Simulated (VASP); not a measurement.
Data:

```xyz
2
Lattice="2.8373 0.0000 0.0000 0.0000 2.8373 0.0000 0.0000 0.0000 2.8373" Properties=species:S:1:pos:R:3 pbc="T T T"
Ga     1.4187     1.4187     1.4187
Co     0.0000     0.0000     0.0000
```

Level of theory: PBEsol GGA, VASP's PBE PAW potentials (set 64) (plane waves; VASP). Settings: 480 eV cut-off, 16×16×16 Γ-centred mesh, first-order Methfessel-Paxton smearing of 0.10 eV, potentials Ga_d Co.

Each row applies one change to this cell, which was relaxed at other settings and keeps the small stress of the first row; at a fixed cut-off the stress holds a Pulay part, so it need not integrate to ΔE exactly. Stress is in GPa, positive when the cell is compressed.

```json
[
 {"change": "none", "ΔE (meV/atom)": "0.0", "σxx": "0.64", "σyy": "0.64", "σzz": "0.64", "largest shear component, with its sign (GPa)": "0.00", "largest force (eV/Å)": "0.000"},
 {"change": "uniaxial strain of +0.5 % along z", "ΔE (meV/atom)": "0.0", "σxx": "-0.27", "σyy": "-0.27", "σzz": "-0.54", "largest shear component, with its sign (GPa)": "0.00", "largest force (eV/Å)": "0.000"},
 {"change": "uniaxial strain of -0.5 % along z", "ΔE (meV/atom)": "0.5", "σxx": "1.54", "σyy": "1.54", "σzz": "1.96", "largest shear component, with its sign (GPa)": "0.00", "largest force (eV/Å)": "0.000"},
 {"change": "uniaxial strain of +1.0 % along z", "ΔE (meV/atom)": "0.4", "σxx": "-1.19", "σyy": "-1.19", "σzz": "-1.62", "largest shear component, with its sign (GPa)": "0.00", "largest force (eV/Å)": "0.000"},
 {"change": "uniaxial strain of -1.0 % along z", "ΔE (meV/atom)": "1.5", "σxx": "2.43", "σyy": "2.43", "σzz": "3.41", "largest shear component, with its sign (GPa)": "0.00", "largest force (eV/Å)": "0.000"},
 {"change": "uniaxial strain of +1.5 % along z", "ΔE (meV/atom)": "1.2", "σxx": "-2.08", "σyy": "-2.08", "σzz": "-2.63", "largest shear component, with its sign (GPa)": "0.00", "largest force (eV/Å)": "0.000"},
 {"change": "uniaxial strain of -1.5 % along z", "ΔE (meV/atom)": "3.1", "σxx": "3.33", "σyy": "3.33", "σzz": "4.95", "largest shear component, with its sign (GPa)": "0.00", "largest force (eV/Å)": "0.000"},
 {"change": "uniaxial strain of +2.0 % along z", "ΔE (meV/atom)": "2.3", "σxx": "-2.96", "σyy": "-2.96", "σzz": "-3.61", "largest shear component, with its sign (GPa)": "0.00", "largest force (eV/Å)": "0.000"},
 {"change": "uniaxial strain of -2.0 % along z", "ΔE (meV/atom)": "5.2", "σxx": "4.25", "σyy": "4.25", "σzz": "6.56", "largest shear component, with its sign (GPa)": "0.00", "largest force (eV/Å)": "0.000"},
 {"change": "uniaxial strain of +2.5 % along z", "ΔE (meV/atom)": "3.7", "σxx": "-3.80", "σyy": "-3.80", "σzz": "-4.56", "largest shear component, with its sign (GPa)": "0.00", "largest force (eV/Å)": "0.000"},
 {"change": "uniaxial strain of -2.5 % along z", "ΔE (meV/atom)": "7.8", "σxx": "5.19", "σyy": "5.19", "σzz": "8.23", "largest shear component, with its sign (GPa)": "0.00", "largest force (eV/Å)": "0.000"},
 {"change": "uniaxial strain of +3.0 % along z", "ΔE (meV/atom)": "5.5", "σxx": "-4.62", "σyy": "-4.62", "σzz": "-5.48", "largest shear component, with its sign (GPa)": "0.00", "largest force (eV/Å)": "0.000"},
 {"change": "uniaxial strain of -3.0 % along z", "ΔE (meV/atom)": "11.1", "σxx": "6.14", "σyy": "6.14", "σzz": "9.98", "largest shear component, with its sign (GPa)": "0.00", "largest force (eV/Å)": "0.000"}
]
```

Failed runs are left out, and for metals the shear rows, which the mesh's noise covers.

The compound is CoGa in the CsCl type structure. The run is not spin-polarised, so no magnetic state was tried.
